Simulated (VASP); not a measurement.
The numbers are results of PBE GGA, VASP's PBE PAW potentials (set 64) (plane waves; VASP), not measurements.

VASP input:

File POSCAR:
```
Mg3Sb2
1
    2.2983918029    -3.9809315411     0.0000000000
    2.2983918029     3.9809315411     0.0000000000
    0.0000000000     0.0000000000     7.2717475603
Mg Sb
3 2
Direct
  0.0000000000   0.0000000000   0.0000000000
  0.3333330000   0.6666670000   0.6325190223
  0.6666670000   0.3333330000   0.3674809777
  0.3333330000   0.6666670000   0.2253756094
  0.6666670000   0.3333330000   0.7746243906
```

### KPOINTS
```
Automatic
0
Gamma
 6 6 4
```

INCAR:
```
! general
SYSTEM  = Mg3Sb2
PREC    = Accurate
ENCUT   = 400   ! plane-wave cut-off (eV)
LREAL   = F   ! projection in real space or not
LASPH   = T

! electronic loop
EDIFF   = 1E-7   ! SCF stop (eV)
NELM    = 100   ! most electronic steps
ALGO    = Normal   ! blocked Davidson
LMAXMIX = 4   ! l cut-off of mixed one-centre charges

! smearing
ISMEAR  = -5   ! tetrahedra, Bloechl

! functional
GGA     = PE

! ions
ISIF    = 2   ! forces and stress, cell fixed

! output
LWAVE   = F
LCHARG  = T
LORBIT  = 11
NEDOS   = 601   ! DOS grid

! other
LEFG    = T
```

POTCAR, in this order: Mg Sb (PBE.64 set). Program: vasp_std.

The run wrote:

File OSZICAR:
```
       N       E                     dE             d eps       ncg     rms          rms(c)
DAV:   1     0.435935557809E+02    0.43594E+02   -0.45417E+03   576   0.812E+02
DAV:   2    -0.114026103302E+02   -0.54996E+02   -0.50456E+02   740   0.129E+02
DAV:   3    -0.151615959158E+02   -0.37590E+01   -0.37061E+01   764   0.350E+01
DAV:   4    -0.152291354653E+02   -0.67540E-01   -0.67463E-01   664   0.509E+00
DAV:   5    -0.152301439992E+02   -0.10085E-02   -0.10084E-02   712   0.778E-01    0.437E+00
DAV:   6    -0.147364704013E+02    0.49367E+00   -0.69027E-01   628   0.384E+00    0.268E+00
DAV:   7    -0.146347785239E+02    0.10169E+00   -0.46623E-01   684   0.327E+00    0.103E+00
DAV:   8    -0.146339702465E+02    0.80828E-03   -0.21885E-02   636   0.931E-01    0.480E-02
DAV:   9    -0.146339643086E+02    0.59379E-05   -0.60808E-04   696   0.185E-01    0.296E-02
DAV:  10    -0.146340231435E+02   -0.58835E-04   -0.10396E-04   632   0.659E-02    0.999E-03
DAV:  11    -0.146340346829E+02   -0.11539E-04   -0.19814E-05   632   0.280E-02    0.676E-03
DAV:  12    -0.146340355213E+02   -0.83843E-06   -0.42751E-06   684   0.116E-02    0.322E-03
DAV:  13    -0.146340357085E+02   -0.18713E-06   -0.50453E-07   652   0.436E-03    0.478E-04
DAV:  14    -0.146340356468E+02    0.61645E-07   -0.10925E-07   500   0.192E-03
   1 F= -.14634036E+02 E0= -.14634036E+02  d E =0.000000E+00
```

### OUTCAR
```
------------------------ aborting loop because EDIFF is reached ----------------------------------------
  FORCE on cell =-STRESS in cart. coord.  units (eV):
  Direction    XX          YY          ZZ          XY          YZ          ZX
  --------------------------------------------------------------------------------------
  Total        0.0381062      0.0381062     -0.0623856      0.0000000      0.0000000      0.0000000
  in kB        0.4588058      0.4588059     -0.7511345      0.0000000      0.0000000      0.0000000
  external PRESSURE =       0.0554924 kB  Pullay stress =       0.0000000 kB
  volume of cell :      133.07
      direct lattice vectors                 reciprocal lattice vectors
     2.298391803 -3.980931541  0.000000000     0.217543414 -0.125598744  0.000000000
     2.298391803  3.980931541  0.000000000     0.217543414  0.125598744  0.000000000
     0.000000000  0.000000000  7.271747560     0.000000000  0.000000000  0.137518525
 POSITION                                       TOTAL-FORCE (eV/Angst)
 -----------------------------------------------------------------------------------
      0.00000      0.00000      0.00000        -0.000000      0.000000      0.000000
      2.29839      1.32698      4.59952        -0.000000      0.000000     -0.012689
      2.29839     -1.32698      2.67223        -0.000000     -0.000000      0.012689
      2.29839      1.32698      1.63887        -0.000000      0.000000      0.003114
      2.29839     -1.32698      5.63287         0.000000     -0.000000     -0.003114
 -----------------------------------------------------------------------------------
    total drift:                                0.000000      0.000000      0.000000
  FREE ENERGIE OF THE ION-ELECTRON SYSTEM (eV)
  ---------------------------------------------------
  free  energy   TOTEN  =       -14.6340356468 eV

  energy  without entropy=      -14.6340356468  energy(sigma->0) =      -14.63403565

 total charge

# of ion       s       p       d       tot
------------------------------------------
    1        0.151   0.097   0.018   0.266
    2        0.182   0.130   0.022   0.334
    3        0.182   0.130   0.022   0.334
    4        1.120   1.406   0.012   2.537
    5        1.120   1.406   0.012   2.537
--------------------------------------------------
tot          2.756   3.167   0.086   6.009

 Electric field gradients after diagonalization (V/A^2)
 (convention: |V_zz| > |V_xx| > |V_yy|)
----------------------------------------------------------------------
 ion       V_xx      V_yy      V_zz     asymmetry (V_yy - V_xx)/ V_zz
----------------------------------------------------------------------
   1      -0.720    -0.719     1.439       0.000
   2      -0.610    -0.610     1.219       0.000
   3      -0.610    -0.610     1.219       0.000
   4     -20.495   -20.495    40.990       0.000
   5     -20.495   -20.495    40.990       0.000
```
(Selected blocks of OUTCAR.)

File OUTCAR:
```
 val. band max:        4.3581098231   @ k =   0.0000   0.0000   0.0000

 cond. band min:       4.6080455093   @ k =   0.3333   0.3333   0.0000


 Fermi energy:         4.3731473815

 k-point     1 :       0.0000    0.0000    0.0000
  band No.  band energies     occupation
      1      -5.8821      2.00000
      2      -4.6620      2.00000
      3      -0.5132      2.00000
      4       3.2682      2.00000
      5       3.2682      2.00000
      6       3.9600      2.00000
      7       3.9600      2.00000
      8       4.3581      2.00000
      9       5.3598      0.00000
     10       5.5266      0.00000
     11       7.3760      0.00000
     12       7.3761      0.00000

 k-point     2 :       0.1667   -0.0000    0.0000
  band No.  band energies     occupation
      1      -5.6970      2.00000
      2      -4.5584      2.00000
      3      -0.2776      2.00000
      4       1.8868      2.00000
      5       2.6667      2.00000
      6       2.8259      2.00000
      7       3.9131      2.00000
      8       4.0828      2.00000
      9       5.9656      0.00000
     10       6.4759      0.00000
     11       7.2367      0.00000
     12       7.6837      0.00000

 k-point     3 :       0.3333   -0.0000    0.0000
  band No.  band energies     occupation
      1      -5.2120      2.00000
      2      -4.3792      2.00000
      3       0.2385      2.00000
      4       0.4981      2.00000
      5       1.2438      2.00000
      6       2.2841      2.00000
      7       3.1130      2.00000
      8       3.6220      2.00000
      9       5.0298      0.00000
     10       6.4325      0.00000
     11       6.7855      0.00000
     12       7.3388      0.00000

 k-point     4 :       0.5000   -0.0000    0.0000
  band No.  band energies     occupation
      1      -4.8092      2.00000
      2      -4.3964      2.00000
      3      -0.2727      2.00000
      4       0.6250      2.00000
      5       1.1452      2.00000
      6       2.0796      2.00000
...
```

Unless said otherwise, spin-orbit coupling is left out, though it shifts the bands of the heavy elements here.

The compound is Mg3Sb2 in the a-la2o3 structure. It was relaxed first.
